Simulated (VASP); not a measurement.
# ZnH8Cl2O4 in VASP: further runs

Runs on ZnH8Cl2O4. Level: LDA. Tasks: single point, molecular dynamics.

Everything below comes from runs of VASP 6.6.1. Logs are shortened: lines on timing, memory, paths and dates and some standing lists are left out, and cuts for length are marked.

**1. The cell of the first run**

The cell holds a disordered packing, 15 atoms: a = 6.230 Å, b = 6.230 Å, c = 6.230 Å, α = 90.00°, β = 90.00°, γ = 90.00°.

**2. Single point, LDA**

File INCAR:

```
  ALGO = Normal
  EDIFF = 1E-7
  ENCUT = 520
  GGA = CA
  ISIF = 2
  ISMEAR = -1
  LASPH = T
  LCHARG = F
  LREAL = Auto
  LWAVE = F
  NBANDS = 42
  NELM = 100
  PREC = Accurate
  SIGMA = 0.05
```

File KPOINTS:

```
k-points
0
Gamma
  1 1 1
```

File POSCAR:

```
ZnH8Cl2O4
1.0
    6.2299620000      0.0000000000      0.0000000000
    0.0000000000      6.2299620000      0.0000000000
    0.0000000000      0.0000000000      6.2299620000
O H Zn Cl
4 8 1 2
Direct
    0.6022027101      0.2389902218      0.2462454827
    0.2948332590      0.0565011472      0.5593453058
    0.1673846486      0.6645144866      0.3950585894
    1.0599743626      0.3643681936      0.1082189586
    0.6218015455      0.3568882122      0.1481710482
    0.5206933846      0.1381549358      0.1443186973
    0.1948968549      0.0254094648      0.4391680078
    0.2702424188     -0.0115891558      0.7206464502
    0.1680909129      0.7937127064      0.3143999915
    0.0751368949      0.5760869809      0.3004191679
    1.0561059602      0.4333894813     -0.0301125432
    1.1557855409      0.2425696979      0.1445113148
    0.4815759711      0.3015427702      0.5242247063
    0.3714950428      0.9055592955      0.0283147794
    0.5152037845      0.4830045512      0.7891059368
```

Potentials or basis: VASP PAW LDA potentials, release 64 (O, H, Zn, Cl).

The run is started by

```bash
$ cat potpaw_LDA.64/O/POTCAR potpaw_LDA.64/H/POTCAR potpaw_LDA.64/Zn/POTCAR potpaw_LDA.64/Cl/POTCAR > POTCAR
$ mpirun -np 1 vasp_gam > vasp.out
```

OUTCAR:

```text
EDIFF = 1E-7
   ENCUT = 520
   GGA = CA
   ISIF = 2
   ISMEAR = -1
   LASPH = T
   LREAL = Auto
   NELM = 100
   PREC = Accurate

 ion  position               nearest neighbor table
   1  0.602  0.239  0.246-   5 0.96   6 1.03  13 1.93
   2  0.295  0.057  0.559-   7 0.99   8 1.10  13 1.93
   3  0.167  0.665  0.395-   9 0.95  10 0.99
   4  0.060  0.364  0.108-  11 0.96  12 0.99
   5  0.622  0.357  0.148-   1 0.96
   6  0.521  0.138  0.144-   1 1.03
   7  0.195  0.025  0.439-   2 0.99
   8  0.270  0.988  0.721-   2 1.10
   9  0.168  0.794  0.314-   3 0.95
  10  0.075  0.576  0.300-   3 0.99
  11  0.056  0.433  0.970-   4 0.96
  12  0.156  0.243  0.145-   4 0.99
  13  0.482  0.302  0.524-   1 1.93   2 1.93  15 2.01
  14  0.371  0.906  0.028-
  15  0.515  0.483  0.789-  13 2.01

  LATTYP: Found a simple cubic cell.
 ALAT       =     6.2299620000

  Lattice vectors:

 A1 = (   6.2299620000,   0.0000000000,   0.0000000000)
 A2 = (   0.0000000000,   6.2299620000,   0.0000000000)
 A3 = (   0.0000000000,   0.0000000000,   6.2299620000)

Analysis of symmetry for initial positions (statically):
=====================================================================
 Subroutine PRICEL returns:
 Original cell was already a primitive cell.

 Routine SETGRP: Setting up the symmetry group for a
 simple cubic supercell.

 Subroutine GETGRP returns: Found  1 space group operations
 (whereof  1 operations were pure point group operations)
 out of a pool of 48 trial point group operations.

The static configuration has the point symmetry C_1 .

Analysis of symmetry for dynamics (positions and initial velocities):
=====================================================================
 Subroutine PRICEL returns:
 Original cell was already a primitive cell.

 Routine SETGRP: Setting up the symmetry group for a
 simple cubic supercell.

 Subroutine GETGRP returns: Found  1 space group operations
 (whereof  1 operations were pure point group operations)
 out of a pool of 48 trial point group operations.

The dynamic configuration has the point symmetry C_1 .

 Subroutine INISYM returns: Found  1 space group operations
 (whereof  1 operations are pure point group operations),
 and found     1 'primitive' translations

----------------------------------------------------------------------------------------

                                     Primitive cell

  volume of cell :     241.7999

  direct lattice vectors                    reciprocal lattice vectors
     6.229962000  0.000000000  0.000000000     0.160514623  0.000000000  0.000000000
     0.000000000  6.229962000  0.000000000     0.000000000  0.160514623  0.000000000
     0.000000000  0.000000000  6.229962000     0.000000000  0.000000000  0.160514623

  length of vectors
     6.229962000  6.229962000  6.229962000     0.160514623  0.160514623  0.160514623

  position of ions in fractional coordinates (direct lattice)
     0.602202710  0.238990222  0.246245483
     0.294833259  0.056501147  0.559345306
     0.167384649  0.664514487  0.395058589
     0.059974363  0.364368194  0.108218959
     0.621801545  0.356888212  0.148171048
     0.520693385  0.138154936  0.144318697
     0.194896855  0.025409465  0.439168008
     0.270242419  0.988410844  0.720646450
     0.168090913  0.793712706  0.314399991
     0.075136895  0.576086981  0.300419168
     0.056105960  0.433389481  0.969887457
     0.155785541  0.242569698  0.144511315
     0.481575971  0.301542770  0.524224706
     0.371495043  0.905559295  0.028314779
     0.515203785  0.483004551  0.789105937

  ion indices of the primitive-cell ions
   primitive index   ion index
                 1           1
                 2           2
                 3           3
                 4           4
                 5           5
                 6           6
                 7           7
                 8           8
                 9           9
                10          10
                11          11
                12          12
                13          13
                14          14
                15          15

----------------------------------------------------------------------------------------

 KPOINTS: k-points

Automatic generation of k-mesh.
 Grid dimensions read from file:
 generate k-points for:    1    1    1

 Generating k-lattice:

  Cartesian coordinates                     Fractional coordinates (reciprocal lattice)
     0.160514623  0.000000000  0.000000000     1.000000000  0.000000000  0.000000000
     0.000000000  0.160514623  0.000000000     0.000000000  1.000000000  0.000000000
     0.000000000  0.000000000  0.160514623     0.000000000  0.000000000  1.000000000

  Length of vectors
     0.160514623  0.160514623  0.160514623

  Shift w.r.t. Gamma in fractional coordinates (k-lattice)
     0.000000000  0.000000000  0.000000000

 Subroutine IBZKPT returns following result:
 ===========================================

 Found      1 irreducible k-points:

 Following reciprocal coordinates:
            Coordinates               Weight
  0.000000  0.000000  0.000000      1.000000
   k-points           NKPTS =      1   k-points in BZ     NKDIM =      1   number of bands    NBANDS=     42
   number of dos      NEDOS =    301   number of ions     NIONS =     15
   total plane-waves  NPLWV = 110592
   dimension x,y,z NGX =    48 NGY =   48 NGZ =   48
   dimension x,y,z NGXF=    96 NGYF=   96 NGZF=   96
   ions per type =               4   8   1   2
   NGX,Y,Z   is equivalent  to a cutoff of  12.81, 12.81, 12.81 a.u.
   NGXF,Y,Z  is equivalent  to a cutoff of  25.62, 25.62, 25.62 a.u.
 SYSTEM =  unknown system
   PREC   = accura    normal or accurate (medium, high low for compatibility)
   ISTART =      0    job   : 0-new  1-cont  2-samecut
   ICHARG =      2    charge: 1-file 2-atom 10-const
   ISPIN  =      1    spin polarized calculation?
   LNONCOLLINEAR =      F non collinear calculations
   LSORBIT =      F    spin-orbit coupling
   LASPH  =      T    aspherical Exc in radial PAW
   ENCUT  =  520.0 eV  38.22 Ry    6.18 a.u.  11.58 11.58 11.58*2*pi/ulx,y,z
   NELM   =    100;   NELMIN=  2; NELMDL= -5     # of ELM steps
   EDIFF  = 0.1E-06   stopping-criterion for ELM
   LREAL  =      T    real-space projection
   EDIFFG = 0.1E-05   stopping-criterion for IOM
   NSW    =      0    number of steps for IOM
   IBRION =     -1    ionic relax: 0-MD 1-quasi-New 2-CG
   NFREE  =      0    steps in history (QN), initial steepest desc. (CG)
   ISIF   =      2    stress and relaxation
   ISYM   =      2    0-nonsym 1-usesym 2-fastsym
   POTIM  = 0.5000    time-step for ionic-motion
   TEBEG  =    0.0;   TEEND  =   0.0 temperature during run
   PSTRESS=    0.0 pullay stress
   NELECT =      58.0000    total number of electrons
   NUPDOWN=      -1.0000    fix difference up-down
   EMIN   =  10.00;   EMAX   =-10.00  energy-range for DOS
   EFERMI =   0.00;   METHOD = LEGACY
   ISMEAR =    -1;   SIGMA  =   0.05  broadening in eV -4-tet -1-fermi 0-gaus
   EFERMI_NEDOS =   21; number of points for ismear=-14 and -15
   IALGO  =     38    algorithm
   IMIX   =      4    mixing-type and parameters
     AMIX     =   0.40;   BMIX     =  1.00
     AMIX_MAG =   1.60;   BMIX_MAG =  1.00
  volume/ion in A,a.u.               =      16.12       108.78
  Fermi-wavevector in a.u.,A,eV,Ry     =   1.017182  1.922196 14.077400  1.034660
  Thomas-Fermi vector in A             =   2.150568
   LORBIT       =      0    0 simple, 1 ext, 2 COOP (PROOUT), +10 PAW based schemes
   GGA     = CA    functional components
   LHFCALC =     F    Hartree Fock is set to
   AEXX    =    0.0000 exact exchange contribution
   IVDW    =     0    specifies the selected vdW correction
   LEPSILON=     F    determine dielectric tensor
   LRPA    =     F    only Hartree local field effects (RPA)
 non-spin polarized calculation
  energy-cutoff  :      520.00
  volume of cell :      241.80
 maximum number of plane-waves:      3310
 NGX is ok and might be reduce to    48
   NGX = 23   NGY = 23   NGZ = 23

 number of electron      57.9999998 magnetization

 Free energy of the ion-electron system (eV)
  ---------------------------------------------------
  ext. energy  EPLUGINS =         0.00000000
  ---------------------------------------------------
  free energy    TOTEN  =       -69.22561542 eV

  energy without entropy =      -69.22561542  energy(sigma->0) =      -69.22561542

 E-fermi :  -1.8946     XC(G=0):  -6.8687

 val. band max:       -3.1616509387   @ k =   0.0000   0.0000   0.0000
 cond. band min:       0.2151177379   @ k =   0.0000   0.0000   0.0000
 fundamental gap:      3.3767686766
 Fermi energy:        -1.8946116716

 k-point     1 :       0.0000    0.0000    0.0000
  band No.  band energies     occupation
      1     -23.1453      2.00000
      2     -22.4315      2.00000
      3     -21.8154      2.00000
      4     -21.2201      2.00000
      5     -16.6197      2.00000
      6     -15.4584      2.00000
[... 33 lines left out ...]
     40       6.2894      0.00000
     41       6.4693      0.00000
 [bands above 41 left out]

------------------------ aborting loop because EDIFF is reached ----------------------------------------

  FORCE on cell =-STRESS in cart. coord.  units (eV):
  Direction    XX          YY          ZZ          XY          YZ          ZX
  --------------------------------------------------------------------------------------
  -------------------------------------------------------------------------------------
  Total       -0.4242968      2.2220694     -3.1152217      3.1972586      2.5565940     -0.6599057
  in kB       -2.8114095     14.7235320    -20.6415996     21.1851797     16.9401074     -4.3725649
  external PRESSURE =      -2.9098257 kB  Pullay stress =       0.0000000 kB

 VOLUME and BASIS-vectors are now :
 -----------------------------------------------------------------------------
  energy-cutoff  :      520.00
  volume of cell :      241.80
      direct lattice vectors                 reciprocal lattice vectors
     6.229962000  0.000000000  0.000000000     0.160514623  0.000000000  0.000000000
     0.000000000  6.229962000  0.000000000     0.000000000  0.160514623  0.000000000
     0.000000000  0.000000000  6.229962000     0.000000000  0.000000000  0.160514623

 POSITION                                       TOTAL-FORCE (eV/Angst)
 -----------------------------------------------------------------------------------
      3.75170      1.48890      1.53410        -0.425062     -0.285590      0.872413
      1.83680      0.35200      3.48470        -0.389738      0.016973      1.318565
      1.04280      4.13990      2.46120        -0.648940     -1.345711      1.156654
      0.37364      2.27000      0.67420        -0.892483     -0.070785      1.830892
      3.87380      2.22340      0.92310         0.582170      1.310065     -0.641350
      3.24390      0.86070      0.89910        -0.268903     -1.008808      0.327712
      1.21420      0.15830      2.73600         0.286290     -0.302387      1.327541
      1.68360      6.15776      4.48960         0.302469      0.622463     -1.980698
      1.04720      4.94480      1.95870         0.695368      1.149902     -1.217479
      0.46810      3.58900      1.87160         0.261200     -0.675943     -0.070120
      0.34954      2.70000      6.04236         0.872755     -0.494658     -0.667853
      0.97054      1.51120      0.90030        -0.107156      0.521678     -1.581390
      3.00020      1.87860      3.26590        -0.184767     -0.757290     -1.319127
      2.31440      5.64160      0.17640        -0.452608      0.608816     -0.371784
      3.20970      3.00910      4.91610         0.369405      0.711274      1.016024
 -----------------------------------------------------------------------------------
    total drift:                                0.001764      0.009883      0.002979

  FREE ENERGIE OF THE ION-ELECTRON SYSTEM (eV)
  ---------------------------------------------------
  free  energy   TOTEN  =       -69.2256154211 eV

  energy  without entropy=      -69.2256154211  energy(sigma->0) =      -69.22561542
```

Run time: 38 s. Hardware: 1 thread of AMD EPYC 7R43 (Zen 3), shared host; peak memory 0.21 GiB.

What came out:

| Item | Value |
| --- | --- |
| Free energy | -69.2256 eV |
| Pressure | -0.3 GPa |
| Largest force | 2.098 eV/Å |

Forces on the atoms (eV/Å):
```
O   -0.425 -0.286  0.872
O   -0.390  0.017  1.319
O   -0.649 -1.346  1.157
O   -0.892 -0.071  1.831
H    0.582  1.310 -0.641
H   -0.269 -1.009  0.328
H    0.286 -0.302  1.328
H    0.302  0.622 -1.981
H    0.695  1.150 -1.217
H    0.261 -0.676 -0.070
H    0.873 -0.495 -0.668
H   -0.107  0.522 -1.581
Zn  -0.185 -0.757 -1.319
Cl  -0.453  0.609 -0.372
Cl   0.369  0.711  1.016
```

Caveat: the k points lie up to 1.01 Å⁻¹ apart.

**3. Single point, LDA**

File INCAR:

```
SYSTEM = ZnH8Cl2O4
  ALGO = Normal
  EDIFF = 1E-7
  ENCUT = 520
  GGA = CA
  ISIF = 2
  ISMEAR = -1
  LASPH = .TRUE.
  LCHARG = .FALSE.
  LREAL = Auto
  LWAVE = .FALSE.
  NBANDS = 42
  NELM = 80
  PREC = Accurate
  SIGMA = 0.05
```

File KPOINTS:

```
k-points
0
G
  1 1 1
  0 0 0
```

File POSCAR:

```
ZnH8Cl2O4
1.0
    6.2299620000      0.0000000000      0.0000000000
    0.0000000000      6.2299620000      0.0000000000
    0.0000000000      0.0000000000      6.2299620000
O H Zn Cl
4 8 1 2
Direct
    0.5993937042      0.2937096567      0.2226177303
    0.2788781055      0.0678655825      0.5580772403
    0.2480914009      0.6913204286      0.3476746728
    1.0801028963      0.3294241602      0.1088128627
    0.6939849713      0.4131164845      0.1861648594
    0.5202278922      0.1990060293      0.0887324834
    0.1974329859     -0.0477370488      0.5066162522
    0.3332444082      0.0631464526      0.7031343048
    0.3675945375      0.8021397241      0.3279474257
    0.1898887987      0.6885435256      0.1965822584
    1.0405681447      0.4544329484      0.0178492260
    1.0690755417      0.2307879245     -0.0063403276
    0.4594249532      0.3345445767      0.4705967709
    0.2882040051      0.9249013076     -0.0046228211
    0.5818173530      0.4579000642      0.7485117887
```

Potentials or basis: VASP PAW LDA potentials, release 64 (O, H, Zn, Cl).

The run is started by

```bash
$ cat potpaw_LDA.64/O/POTCAR potpaw_LDA.64/H/POTCAR potpaw_LDA.64/Zn/POTCAR potpaw_LDA.64/Cl/POTCAR > POTCAR
$ mpirun -np 1 vasp_gam > vasp.out
```

It took 38 s on 1 thread of AMD EPYC 7R43 (Zen 3), shared host; peak memory 0.21 GiB.

Results (log left out):

- Free energy: -68.6161 eV
- Pressure: 0.5 GPa
- Largest force: 4.766 eV/Å

Forces on the atoms (eV/Å):
```
O   -1.199 -2.440 -2.567
O    1.984  4.213 -1.013
O    0.995  0.014  0.421
O   -0.737  2.443  0.101
H    0.243 -0.310 -0.824
H    1.172  1.630  2.078
H   -1.260 -2.205 -0.653
H   -0.319 -1.126  1.559
H   -1.093 -1.176 -0.052
H    0.546  0.078  0.805
H    0.250  0.237  0.727
H    0.308 -2.371 -0.865
Zn  -1.919 -0.430  0.122
Cl   0.845  0.781 -0.702
Cl   0.183  0.662  0.861
```

Stress tensor (GPa, compression positive):
```
-1.60 -1.07 -2.02
-1.07 -0.81  0.11
-2.02  0.11  4.04
```

Levels at points of the mesh, in eV from the Fermi level:
```tsv
k point	band 27	band 28	band 29	band 30	band 31	band 32
(0.00, 0.00, 0.00)	-1.91	-1.38	-1.30	1.91	4.59	5.05
```

Caveat: the k points lie up to 1.01 Å⁻¹ apart.

[end of part 1 of 2]
